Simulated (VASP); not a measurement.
All values below come from PBEsol GGA, VASP's PBE PAW potentials (set 64) (plane waves; VASP).

Input for VASP

**INCAR**
```
ALGO = Normal
CSHIFT = 0.1
EDIFF = 1E-7
ENCUT = 520
GGA = PS
ISMEAR = 0
LASPH = T
LCHARG = F
LMAXMIX = 4
LOPTICS = T
LREAL = F
LWAVE = F
NBANDS = 75
NEDOS = 1001
NELM = 100
PREC = Accurate
SIGMA = 0.01
SYSTEM = SrSnO3
```

### POSCAR
```
SrSnO3
1
    4.0642003367     0.0000000000     0.0000000000
    0.0000000000     4.0642003367     0.0000000000
    0.0000000000     0.0000000000     4.0642003367
Sr Sn O
1 1 3
Direct
  0.5000000000   0.5000000000   0.5000000000
  0.0000000000   0.0000000000   0.0000000000
  0.5000000000   0.0000000000   0.0000000000
  0.0000000000   0.5000000000   0.0000000000
  0.0000000000   0.0000000000   0.5000000000
```

KPOINTS:
```
Automatic mesh
0
Gamma
10 10 10
0 0 0
```

POTCAR, in this order: Sr_sv Sn_d O (PBE.64 set). Program: vasp_std.

The resulting files:

OUTCAR:
```
 ion  position               nearest neighbor table
   1  0.500  0.500  0.500-   3 2.87   4 2.87   5 2.87   3 2.87   4 2.87   3 2.87   5 2.87   3 2.87
                             4 2.87   5 2.87   4 2.87   5 2.87   2 3.52   2 3.52   2 3.52   2 3.52
   2  0.000  0.000  0.000-   3 2.03   4 2.03   5 2.03   5 2.03   4 2.03   3 2.03   1 3.52   1 3.52
                             1 3.52   1 3.52   1 3.52   1 3.52   1 3.52   1 3.52
   3  0.500  0.000  0.000-   2 2.03   2 2.03   1 2.87   1 2.87   1 2.87   1 2.87
   4  0.000  0.500  0.000-   2 2.03   2 2.03   1 2.87   1 2.87   1 2.87   1 2.87
   5  0.000  0.000  0.500-   2 2.03   2 2.03   1 2.87   1 2.87   1 2.87   1 2.87
  LATTYP: Found a simple cubic cell.
 ALAT       =     4.0642003367
 Subroutine PRICEL returns:
 Original cell was already a primitive cell.
 Subroutine GETGRP returns: Found 48 space group operations
The static configuration has the point symmetry O_h .
The dynamic configuration has the point symmetry O_h .
 Subroutine INISYM returns: Found 48 space group operations
 Subroutine IBZKPT returns following result:
 Found     56 irreducible k-points:

 Following reciprocal coordinates:
            Coordinates               Weight
  0.000000  0.000000  0.000000      1.000000
  0.100000  0.000000  0.000000      6.000000
  0.200000  0.000000  0.000000      6.000000
  0.300000  0.000000  0.000000      6.000000
  0.400000  0.000000  0.000000      6.000000
  0.500000  0.000000  0.000000      3.000000
  0.100000  0.100000  0.000000     12.000000
  0.200000  0.100000  0.000000     24.000000
  0.300000  0.100000  0.000000     24.000000
  0.400000  0.100000  0.000000     24.000000
  0.500000  0.100000  0.000000     12.000000
  0.200000  0.200000  0.000000     12.000000
  0.300000  0.200000  0.000000     24.000000
  0.400000  0.200000  0.000000     24.000000
  0.500000  0.200000  0.000000     12.000000
  0.300000  0.300000  0.000000     12.000000
  0.400000  0.300000  0.000000     24.000000
  0.500000  0.300000  0.000000     12.000000
  0.400000  0.400000  0.000000     12.000000
  0.500000  0.400000  0.000000     12.000000
  0.500000  0.500000  0.000000      3.000000
  0.100000  0.100000  0.100000      8.000000
  0.200000  0.100000  0.100000     24.000000
  0.300000  0.100000  0.100000     24.000000
  0.400000  0.100000  0.100000     24.000000
  0.500000  0.100000  0.100000     12.000000
  0.200000  0.200000  0.100000     24.000000
  0.300000  0.200000  0.100000     48.000000
  0.400000  0.200000  0.100000     48.000000
  0.500000  0.200000  0.100000     24.000000
  0.300000  0.300000  0.100000     24.000000
  0.400000  0.300000  0.100000     48.000000
  0.500000  0.300000  0.100000     24.000000
  0.400000  0.400000  0.100000     24.000000
  0.500000  0.400000  0.100000     24.000000
  0.500000  0.500000  0.100000      6.000000
  0.200000  0.200000  0.200000      8.000000
  0.300000  0.200000  0.200000     24.000000
  0.400000  0.200000  0.200000     24.000000
  0.500000  0.200000  0.200000     12.000000
   k-points           NKPTS =     56   k-points in BZ     NKDIM =     56   number of bands    NBANDS=     75
   number of dos      NEDOS =   1001   number of ions     NIONS =      5
   total plane-waves  NPLWV =  27000
   dimension x,y,z NGX =    30 NGY =   30 NGZ =   30
   dimension x,y,z NGXF=    60 NGYF=   60 NGZF=   60
   ions per type =               1   1   3
   PREC   = accura    normal or accurate (medium, high low for compatibility)
   ISTART =      0    job   : 0-new  1-cont  2-samecut
   ICHARG =      2    charge: 1-file 2-atom 10-const
   ISPIN  =      1    spin polarized calculation?
   LNONCOLLINEAR =      F non collinear calculations
   LSORBIT =      F    spin-orbit coupling
   INIWAV =      1    electr: 0-lowe 1-rand  2-diag
   ENCUT  =  520.0 eV  38.22 Ry    6.18 a.u.   7.56  7.56  7.56*2*pi/ulx,y,z
...
```

File OSZICAR:
```
       N       E                     dE             d eps       ncg     rms          rms(c)
DAV:   1     0.375208738331E+03    0.37521E+03   -0.16435E+04 10998   0.729E+02
DAV:   2     0.162019751326E+02   -0.35901E+03   -0.31557E+03  9230   0.271E+02
DAV:   3    -0.350731442892E+02   -0.51275E+02   -0.50070E+02  9965   0.725E+01
DAV:   4    -0.371801520668E+02   -0.21070E+01   -0.20947E+01 11488   0.137E+01
DAV:   5    -0.372136430206E+02   -0.33491E-01   -0.33478E-01  9952   0.159E+00    0.161E+01
DAV:   6    -0.331112003249E+02    0.41024E+01   -0.34303E+00 11602   0.202E+01    0.120E+01
DAV:   7    -0.330739283096E+02    0.37272E-01   -0.72165E-01  9909   0.239E+00    0.726E+00
DAV:   8    -0.330176205354E+02    0.56308E-01   -0.11685E-01 11536   0.162E+00    0.727E-01
DAV:   9    -0.330128421092E+02    0.47784E-02   -0.10665E-02 10752   0.462E-01    0.168E-01
DAV:  10    -0.330132470985E+02   -0.40499E-03   -0.20413E-03 11368   0.205E-01    0.118E-01
DAV:  11    -0.330132894272E+02   -0.42329E-04   -0.90471E-05 10512   0.486E-02    0.207E-02
DAV:  12    -0.330132884250E+02    0.10021E-05   -0.65064E-06 12160   0.110E-02    0.606E-03
DAV:  13    -0.330132878915E+02    0.53353E-06   -0.10111E-06 11680   0.351E-03    0.429E-03
DAV:  14    -0.330132876877E+02    0.20379E-06   -0.10936E-07 10312   0.167E-03    0.131E-03
DAV:  15    -0.330132875640E+02    0.12370E-06   -0.64351E-09  5712   0.444E-04    0.607E-04
DAV:  16    -0.330132875765E+02   -0.12441E-07   -0.23585E-09  5397   0.216E-04
   1 F= -.33013288E+02 E0= -.33013288E+02  d E =-.150955E-18
 imaginary and real dielectric function
```

### OUTCAR
```
------------------------ aborting loop because EDIFF is reached ----------------------------------------
  FORCE on cell =-STRESS in cart. coord.  units (eV):
  Direction    XX          YY          ZZ          XY          YZ          ZX
  --------------------------------------------------------------------------------------
  Total       -0.0120390     -0.0120390     -0.0120390     -0.0000000      0.0000000     -0.0000000
  in kB       -0.2873265     -0.2873265     -0.2873265     -0.0000000      0.0000000     -0.0000000
  external PRESSURE =      -0.2873265 kB  Pullay stress =       0.0000000 kB
  volume of cell :       67.13
      direct lattice vectors                 reciprocal lattice vectors
     4.064200337  0.000000000  0.000000000     0.246050863  0.000000000  0.000000000
     0.000000000  4.064200337  0.000000000     0.000000000  0.246050863  0.000000000
     0.000000000  0.000000000  4.064200337     0.000000000  0.000000000  0.246050863
 POSITION                                       TOTAL-FORCE (eV/Angst)
 -----------------------------------------------------------------------------------
      2.03210      2.03210      2.03210         0.000000      0.000000      0.000000
      0.00000      0.00000      0.00000         0.000000      0.000000      0.000000
      2.03210      0.00000      0.00000         0.000000      0.000000      0.000000
      0.00000      2.03210      0.00000         0.000000      0.000000      0.000000
      0.00000      0.00000      2.03210         0.000000      0.000000      0.000000
 -----------------------------------------------------------------------------------
    total drift:                               -0.000000     -0.000000      0.000000
  FREE ENERGIE OF THE ION-ELECTRON SYSTEM (eV)
  ---------------------------------------------------
  free  energy   TOTEN  =       -33.0132875765 eV

  energy  without entropy=      -33.0132875765  energy(sigma->0) =      -33.01328758

 plasma frequency squared (from intraband transitions) (eV^2)
  --------------------------------------------------------------------------------------
       0.000      -0.000       0.000
      -0.000       0.000      -0.000
       0.000      -0.000       0.000

 plasma frequency squared (from interband transitions, int dw w eps(2)(w)) (eV^2)
  --------------------------------------------------------------------------------------
     600.239       0.000      -0.000       0.000       0.000       0.000
      -0.000      -0.000     600.239       0.000      -0.000      -0.000
       0.000      -0.000      -0.000       0.000     600.239       0.000
```
(Selected blocks of OUTCAR.)

The dielectric response may not be converged in the k-mesh; for small gaps it tends to come out too large.

The structure comes from a computed database's SrSnO3 entry (Pm-3m); how it stands against other phases isn't given here. It was relaxed first.
